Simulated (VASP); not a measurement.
These are SCAN meta-GGA, VASP's PBE PAW potentials (set 64) (plane waves; VASP 6.6.1) values and carry that method's errors.

Input for VASP

### KPOINTS
```
Automatic
0
gamma
 6 6 4
0 0 0
```

### POSCAR
```
SnS2
1.0
  1.8356268761  -3.1793992941   0.0000000000
  1.8356268761   3.1793992941   0.0000000000
  0.0000000000   0.0000000000   6.1527026569
Sn S
1 2
Cart
  0.0000000000   0.0000000000   0.0000000000
  1.8356268761   1.0598018843   1.4576668836
  1.8356268761  -1.0598018843   4.6950357733
```

INCAR:
```
# general
SYSTEM  = SnS2
PREC    = Accurate
ENCUT   = 520   # plane-wave cut-off (eV)
LREAL   = .False.   # projection in real space or not
LASPH   = .True.   # aspherical one-centre terms

# electronic loop
EDIFF   = 1E-6
NELM    = 100   # most electronic steps
ALGO    = Normal   # blocked Davidson
LMAXMIX = 4   # l cut-off of mixed one-centre charges
LMIXTAU = .True.

# smearing
ISMEAR  = 0
SIGMA   = 0.05   # width (eV)

# functional
METAGGA = SCAN

# ions
IBRION  = 2   # conjugate gradients
NSW     = 60
ISIF    = 3   # ions, shape and volume
EDIFFG  = -0.02

# output
LWAVE   = .False.
LCHARG  = .False.
```

POTCAR, in this order: Sn_d S (PBE.64 set). Program: vasp_std.

The resulting files:

### OSZICAR
```
       N       E                     dE             d eps       ncg     rms          rms(c)
DAV:   1     0.154307844803E+03    0.15431E+03   -0.12994E+04   824   0.179E+03
DAV:   2    -0.394650560615E+02   -0.19377E+03   -0.19015E+03   896   0.407E+02
DAV:   3    -0.605815056900E+02   -0.21116E+02   -0.20312E+02  1074   0.126E+02
DAV:   4    -0.612605201310E+02   -0.67901E+00   -0.67834E+00   981   0.237E+01
DAV:   5    -0.612782217586E+02   -0.17702E-01   -0.17699E-01  1289   0.391E+00    0.856E+00
DAV:   6    -0.583488776149E+02    0.29293E+01   -0.22623E+00  1048   0.265E+01    0.704E+00
DAV:   7    -0.552737051601E+02    0.30752E+01   -0.79290E-01   986   0.679E+00    0.234E+00
DAV:   8    -0.564559248806E+02   -0.11822E+01   -0.11486E+00   853   0.806E+00    0.166E+00
DAV:   9    -0.562139665804E+02    0.24196E+00   -0.16228E-01   858   0.501E+00    0.120E+00
DAV:  10    -0.563701436570E+02   -0.15618E+00   -0.14374E-01   828   0.535E+00    0.500E-01
DAV:  11    -0.564291106284E+02   -0.58967E-01   -0.11362E-01   827   0.418E+00    0.208E-01
DAV:  12    -0.564280635632E+02    0.10471E-02   -0.11909E-02   990   0.131E+00    0.275E-01
DAV:  13    -0.564316156296E+02   -0.35521E-02   -0.55104E-03   897   0.800E-01    0.216E-01
DAV:  14    -0.564307792667E+02    0.83636E-03   -0.70929E-03   824   0.125E+00    0.163E-01
DAV:  15    -0.564321896064E+02   -0.14103E-02   -0.83016E-03   823   0.136E+00    0.296E-02
DAV:  16    -0.564321933639E+02   -0.37575E-05   -0.20653E-04  1087   0.144E-01    0.289E-02
DAV:  17    -0.564322546516E+02   -0.61288E-04   -0.12018E-05   965   0.433E-02    0.266E-02
DAV:  18    -0.564323639779E+02   -0.10933E-03   -0.10161E-04   876   0.108E-01    0.150E-02
DAV:  19    -0.564324038708E+02   -0.39893E-04   -0.30072E-05   854   0.795E-02    0.164E-02
DAV:  20    -0.564323944712E+02    0.93996E-05   -0.15112E-05   838   0.568E-02    0.134E-02
DAV:  21    -0.564323950153E+02   -0.54414E-06   -0.26697E-06   940   0.198E-02
   1 F= -.56432395E+02 E0= -.56432395E+02  d E =-.564324E+02
```

**OUTCAR**
```
------------------------ aborting loop because EDIFF is reached ----------------------------------------
  FORCE on cell =-STRESS in cart. coord.  units (eV):
  Direction    XX          YY          ZZ          XY          YZ          ZX
  --------------------------------------------------------------------------------------
  Total       -0.0553417     -0.0553417     -0.0191432      0.0000000      0.0000000      0.0000000
  in kB       -1.2346330     -1.2346333     -0.4270699      0.0000000      0.0000000      0.0000000
  external PRESSURE =      -0.9654454 kB  Pullay stress =       0.0000000 kB
  volume of cell :       71.82
      direct lattice vectors                 reciprocal lattice vectors
     1.835626876 -3.179399294  0.000000000     0.272386511 -0.157262411  0.000000000
     1.835626876  3.179399294  0.000000000     0.272386511  0.157262411  0.000000000
     0.000000000  0.000000000  6.152702657     0.000000000  0.000000000  0.162530201
 POSITION                                       TOTAL-FORCE (eV/Angst)
 -----------------------------------------------------------------------------------
      0.00000      0.00000      0.00000         0.000000      0.000000      0.000000
      1.83563      1.05980      1.45767        -0.000000     -0.000000      0.000246
      1.83563     -1.05980      4.69504         0.000000      0.000000     -0.000246
 -----------------------------------------------------------------------------------
    total drift:                                0.000000      0.000000      0.000000
  FREE ENERGIE OF THE ION-ELECTRON SYSTEM (eV)
  ---------------------------------------------------
  free  energy   TOTEN  =       -56.4323950153 eV

  energy  without entropy=      -56.4323950153  energy(sigma->0) =      -56.43239502

 reached required accuracy - stopping structural energy minimisation
```
(Selected blocks of OUTCAR.)

OUTCAR:
```
 val. band max:        3.5922654938   @ k =   0.1667  -0.0000   0.0000

 cond. band min:       5.5094305853   @ k =   0.5000   0.0000   0.2500


 Fermi energy:         3.8556193803

 k-point     1 :       0.0000    0.0000    0.0000
  band No.  band energies     occupation
      1     -17.7125      2.00000
      2     -17.7125      2.00000
      3     -17.6472      2.00000
      4     -17.6224      2.00000
      5     -17.6224      2.00000
      6     -10.5061      2.00000
      7      -8.5175      2.00000
      8      -1.6797      2.00000
      9       3.0467      2.00000
     10       3.0467      2.00000
     11       3.3978      2.00000
     12       3.3978      2.00000
     13       3.5792      2.00000
     14       6.0814      0.00000
     15       7.8790      0.00000
     16       9.5255      0.00000
     17       9.5257      0.00000

 k-point     2 :       0.1667   -0.0000    0.0000
  band No.  band energies     occupation
      1     -17.7337      2.00000
      2     -17.6999      2.00000
      3     -17.6377      2.00000
      4     -17.6277      2.00000
      5     -17.6182      2.00000
      6     -10.1959      2.00000
      7      -8.3049      2.00000
      8      -1.6852      2.00000
      9       1.2573      2.00000
     10       2.3116      2.00000
     11       2.4045      2.00000
     12       3.5652      2.00000
     13       3.5923      2.00000
     14       6.9167      0.00000
     15       8.6775      0.00000
     16       9.7403      0.00000
     17      10.0829      0.00000

 k-point     3 :       0.3333    0.0000    0.0000
  band No.  band energies     occupation
      1     -17.7802      2.00000
      2     -17.6848      2.00000
      3     -17.6495      2.00000
      4     -17.6035      2.00000
      5     -17.5997      2.00000
      6      -9.3558      2.00000
      7      -7.9209      2.00000
      8      -2.4495      2.00000
      9      -0.1995      2.00000
     10       1.2039      2.00000
     11       1.4803      2.00000
...
```

Unless said otherwise, spin-orbit coupling is left out, though it shifts the bands of the heavy elements here.

The compound is SnS2 in the 1T layered structure. It was relaxed first, which changed the volume by +6 %. The start is the result of an earlier pass.
